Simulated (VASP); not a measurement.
OSZICAR of a VASP run on NaI (rock salt):

### OSZICAR
```
       N       E                     dE             d eps       ncg     rms          rms(c)
DAV:   1     0.771283386122E+02    0.77128E+02   -0.69321E+03   638   0.117E+03
DAV:   2    -0.128643922807E+00   -0.77257E+02   -0.72504E+02   675   0.242E+02
DAV:   3    -0.580203944503E+01   -0.56734E+01   -0.56351E+01   763   0.657E+01
DAV:   4    -0.595388316495E+01   -0.15184E+00   -0.15178E+00   789   0.108E+01
DAV:   5    -0.595752720199E+01   -0.36440E-02   -0.36439E-02   761   0.178E+00    0.212E+00
DAV:   6    -0.590903176965E+01    0.48495E-01   -0.53191E-02   739   0.191E+00    0.141E+00
DAV:   7    -0.589649028422E+01    0.12541E-01   -0.42559E-02   797   0.153E+00    0.501E-01
DAV:   8    -0.589611645239E+01    0.37383E-03   -0.22955E-03   704   0.498E-01    0.658E-02
DAV:   9    -0.589610284866E+01    0.13604E-04   -0.74260E-05   761   0.122E-01    0.289E-02
DAV:  10    -0.589610253499E+01    0.31367E-06   -0.11200E-05   818   0.566E-02    0.419E-03
DAV:  11    -0.589610250773E+01    0.27255E-07   -0.53096E-07   388   0.129E-02
   1 F= -.42644770E+01 E0= -.42644770E+01  d E =-.426448E+01
```

Question: Which electronic solver shows in the log?

Answer: It is blocked Davidson (ALGO = Normal, or the opening steps of other solvers). The INCAR had ALGO = Normal.

Question: Can the final energy be trusted as converged?

Answer: Self-consistency was reached. It stopped with EDIFF = 1E-6, NELM = 100, NSW = 40 and EDIFFG = -0.02 after 1 ionic step (LDA (Ceperley-Alder, Perdew-Zunger), plane waves, VASP's LDA PAW potentials (set 64)).

The compound is NaI in the rock salt structure. This run relaxes it under an external pressure of 5 GPa (PSTRESS = 50), starting from a cell already relaxed at that pressure. F and E0 in the last line therefore include the pressure–volume term and are enthalpies; the energy itself is that of the last DAV line, -5.896 eV.
